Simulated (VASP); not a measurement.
Output of a VASP run:

**OSZICAR**
```
       N       E                     dE             d eps       ncg     rms          rms(c)
DAV:   1     0.256456881285E+03    0.25646E+03   -0.12444E+04  2568   0.193E+03
DAV:   2     0.263554142016E+02   -0.23010E+03   -0.22644E+03  2528   0.508E+02
DAV:   3    -0.716580789920E+01   -0.33521E+02   -0.33130E+02  2928   0.185E+02
DAV:   4    -0.862620172651E+01   -0.14604E+01   -0.14576E+01  2836   0.443E+01
DAV:   5    -0.867516717383E+01   -0.48965E-01   -0.48960E-01  3552   0.762E+00    0.334E+00
DAV:   6    -0.860823900333E+01    0.66928E-01   -0.43779E-02  3180   0.311E+00    0.192E+00
DAV:   7    -0.857580408119E+01    0.32435E-01   -0.42120E-02  2676   0.238E+00    0.114E+00
DAV:   8    -0.857562425531E+01    0.17983E-03   -0.65088E-03  3328   0.709E-01    0.142E-01
DAV:   9    -0.857610882487E+01   -0.48457E-03   -0.84982E-04  2920   0.438E-01    0.407E-02
DAV:  10    -0.857625732326E+01   -0.14850E-03   -0.12073E-04  3048   0.723E-02    0.145E-02
DAV:  11    -0.857627093034E+01   -0.13607E-04   -0.28095E-05  2852   0.507E-02    0.698E-03
DAV:  12    -0.857627128497E+01   -0.35463E-06   -0.10021E-06  2100   0.842E-03
   1 F= -.85762713E+01 E0= -.85761718E+01  d E =-.198925E-03  mag=    -0.0000    -0.0000     0.0000
       N       E                     dE             ncg
       N       E                     dE             ncg
```

### OUTCAR
```
------------------------ aborting loop because EDIFF is reached ----------------------------------------
  FORCE on cell =-STRESS in cart. coord.  units (eV):
  Direction    XX          YY          ZZ          XY          YZ          ZX
  --------------------------------------------------------------------------------------
  Total        0.0451566      0.0451566      0.0451566      0.0000000      0.0000000     -0.0000000
  in kB        1.0355581      1.0355581      1.0355581      0.0000000      0.0000000     -0.0000000
  external PRESSURE =       1.0355581 kB  Pullay stress =       0.0000000 kB
  volume of cell :       69.86
      direct lattice vectors                 reciprocal lattice vectors
     0.000000000  3.268956838  3.268956838    -0.152953993  0.152953993  0.152953993
     3.268956838  0.000000000  3.268956838     0.152953993 -0.152953993  0.152953993
     3.268956838  3.268956838  0.000000000     0.152953993  0.152953993 -0.152953993
 POSITION                                       TOTAL-FORCE (eV/Angst)
 -----------------------------------------------------------------------------------
      0.00000      0.00000      0.00000        -0.000000      0.000000     -0.000000
      1.63448      1.63448      1.63448         0.000000     -0.000000      0.000000
 -----------------------------------------------------------------------------------
    total drift:                                0.000000      0.000000      0.000000
  FREE ENERGIE OF THE ION-ELECTRON SYSTEM (eV)
  ---------------------------------------------------
  free  energy   TOTEN  =        -8.5762712850 eV

  energy  without entropy=       -8.5760723598  energy(sigma->0) =       -8.57617182

 Ion:    1  E_soc:     -0.1166868

 Ion:    2  E_soc:     -0.1166868
```
(Selected blocks of OUTCAR.)

### POSCAR
```
Sn
1
    0.0000000000     3.2689568385     3.2689568385
    3.2689568385     0.0000000000     3.2689568385
    3.2689568385     3.2689568385     0.0000000000
Sn
2
Direct
  0.0000000000   0.0000000000   0.0000000000
  0.2500000000   0.2500000000   0.2500000000
```

**Question.** Write an INCAR and KPOINTS that could have produced this output.

**Answer.** This is not unique; one that fits is the input of the run itself, PBEsol GGA with spin-orbit coupling, plane waves, VASP's PBE PAW potentials (set 64).

**KPOINTS_OPT**
```
k-points along high-symmetry lines
8
Line-mode
Reciprocal
  0.000000   0.000000   0.000000 ! GAMMA
  0.500000   0.000000   0.500000 ! X

  0.500000   0.000000   0.500000 ! X
  0.625000   0.250000   0.625000 ! U

  0.375000   0.375000   0.750000 ! K
  0.000000   0.000000   0.000000 ! GAMMA

  0.000000   0.000000   0.000000 ! GAMMA
  0.500000   0.500000   0.500000 ! L

  0.500000   0.500000   0.500000 ! L
  0.500000   0.250000   0.750000 ! W

  0.500000   0.250000   0.750000 ! W
  0.500000   0.000000   0.500000 ! X
```

### KPOINTS
```
Automatic mesh
0
Gamma
9 9 9
0 0 0
```

### INCAR
```
ALGO = Normal
EDIFF = 1E-6
ENCUT = 400
GGA = PS
GGA_COMPAT = .False.
ISMEAR = 0
LASPH = .True.
LCHARG = .False.
LMAXMIX = 4
LREAL = .False.
LSORBIT = .True.
LWAVE = .False.
MAGMOM = 6*0
NELM = 100
PREC = Accurate
SIGMA = 0.05
SYSTEM = Sn
```

POTCAR, in this order: Sn_d (PBE.64 set). Program: vasp_ncl.

The compound is Sn in the diamond structure, grey tin, stable below 13 °C. It was relaxed first.
